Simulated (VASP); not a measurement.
These are LDA (Ceperley-Alder, Perdew-Zunger) with spin-orbit coupling, VASP's LDA PAW potentials (set 64) (plane waves; VASP 6.6.1) values and carry that method's errors.

The input files of a VASP run:

### POSCAR
```
MgSe
1
    0.0000000000     2.6916030982     2.6916030982
    2.6916030982     0.0000000000     2.6916030982
    2.6916030982     2.6916030982     0.0000000000
Mg Se
1 1
Direct
  0.0000000000   0.0000000000   0.0000000000
  0.5000000000   0.5000000000   0.5000000000
```

### INCAR
```
# general
SYSTEM      =  MgSe
PREC        =  Accurate
ENCUT       =  400
LREAL       =  .FALSE.   # projection in real space or not
LASPH       =  .TRUE.   # aspherical one-centre terms

# electronic loop
EDIFF       =  1E-6   # SCF stop (eV)
NELM        =  100
ALGO        =  Normal
LMAXMIX     =  4   # l cut-off of mixed one-centre charges

# smearing
ISMEAR      =  0
SIGMA       =  0.05

# functional
GGA_COMPAT  =  .FALSE.

# spin
MAGMOM      =  6*0
LSORBIT     =  .TRUE.

# output
LWAVE       =  .FALSE.
LCHARG      =  .FALSE.
```

KPOINTS_OPT:
```
k-points along high-symmetry lines
8
Line-mode
Reciprocal
  0.000000   0.000000   0.000000 ! GAMMA
  0.500000  -0.000000   0.500000 ! X

  0.500000  -0.000000   0.500000 ! X
  0.625000   0.250000   0.625000 ! U

  0.375000   0.375000   0.750000 ! K
  0.000000   0.000000   0.000000 ! GAMMA

  0.000000   0.000000   0.000000 ! GAMMA
  0.500000   0.500000   0.500000 ! L

  0.500000   0.500000   0.500000 ! L
  0.500000   0.250000   0.750000 ! W

  0.500000   0.250000   0.750000 ! W
  0.500000  -0.000000   0.500000 ! X
```

KPOINTS:
```
Automatic mesh
0
Gamma
8 8 8
0 0 0
```

POTCAR, in this order: Mg Se (LDA.64 set). Program: vasp_ncl.

What VASP printed:

### OSZICAR
```
       N       E                     dE             d eps       ncg     rms          rms(c)
DAV:   1     0.236498534958E+02    0.23650E+02   -0.25804E+03   928   0.652E+02
DAV:   2    -0.704242933484E+01   -0.30692E+02   -0.27990E+02  1368   0.122E+02
DAV:   3    -0.893730273049E+01   -0.18949E+01   -0.18870E+01  1232   0.326E+01
DAV:   4    -0.894973917261E+01   -0.12436E-01   -0.12436E-01  1080   0.318E+00
DAV:   5    -0.894981961496E+01   -0.80442E-04   -0.80440E-04  1248   0.256E-01    0.317E+00
DAV:   6    -0.867227287133E+01    0.27755E+00   -0.29278E-01  1032   0.354E+00    0.198E+00
DAV:   7    -0.862295529383E+01    0.49318E-01   -0.12768E-01  1168   0.232E+00    0.986E-01
DAV:   8    -0.861978382937E+01    0.31715E-02   -0.39002E-03  1096   0.466E-01    0.546E-01
DAV:   9    -0.861947150420E+01    0.31233E-03   -0.72415E-04  1128   0.213E-01    0.131E-01
DAV:  10    -0.861945713275E+01    0.14371E-04   -0.88955E-06  1104   0.241E-02    0.102E-01
DAV:  11    -0.861944426221E+01    0.12871E-04   -0.59150E-05  1080   0.490E-02    0.543E-03
DAV:  12    -0.861944375756E+01    0.50465E-06   -0.25711E-06  1064   0.125E-02
   1 F= -.86194438E+01 E0= -.86194438E+01  d E =-.589226E-16  mag=    -0.0000    -0.0000     0.0000
       N       E                     dE             ncg
       N       E                     dE             ncg
```

### OUTCAR
```
------------------------ aborting loop because EDIFF is reached ----------------------------------------
  FORCE on cell =-STRESS in cart. coord.  units (eV):
  Direction    XX          YY          ZZ          XY          YZ          ZX
  --------------------------------------------------------------------------------------
  Total       -0.0000033     -0.0000033     -0.0000033     -0.0000000      0.0000000     -0.0000000
  in kB       -0.0001345     -0.0001345     -0.0001345     -0.0000000      0.0000000     -0.0000000
  external PRESSURE =      -0.0001345 kB  Pullay stress =       0.0000000 kB
  volume of cell :       39.00
      direct lattice vectors                 reciprocal lattice vectors
     0.000000000  2.691603098  2.691603098    -0.185762901  0.185762901  0.185762901
     2.691603098  0.000000000  2.691603098     0.185762901 -0.185762901  0.185762901
     2.691603098  2.691603098  0.000000000     0.185762901  0.185762901 -0.185762901
 POSITION                                       TOTAL-FORCE (eV/Angst)
 -----------------------------------------------------------------------------------
      0.00000      0.00000      0.00000         0.000000      0.000000      0.000000
      2.69160      2.69160      2.69160        -0.000000     -0.000000     -0.000000
 -----------------------------------------------------------------------------------
    total drift:                                0.000000      0.000000      0.000000
  FREE ENERGIE OF THE ION-ELECTRON SYSTEM (eV)
  ---------------------------------------------------
  free  energy   TOTEN  =        -8.6194437576 eV

  energy  without entropy=       -8.6194437576  energy(sigma->0) =       -8.61944376

 Ion:    1  E_soc:     -0.0000708

 Ion:    2  E_soc:     -0.0368644
```
(Selected blocks of OUTCAR.)

The compound is MgSe in the rock salt structure. It was relaxed first.
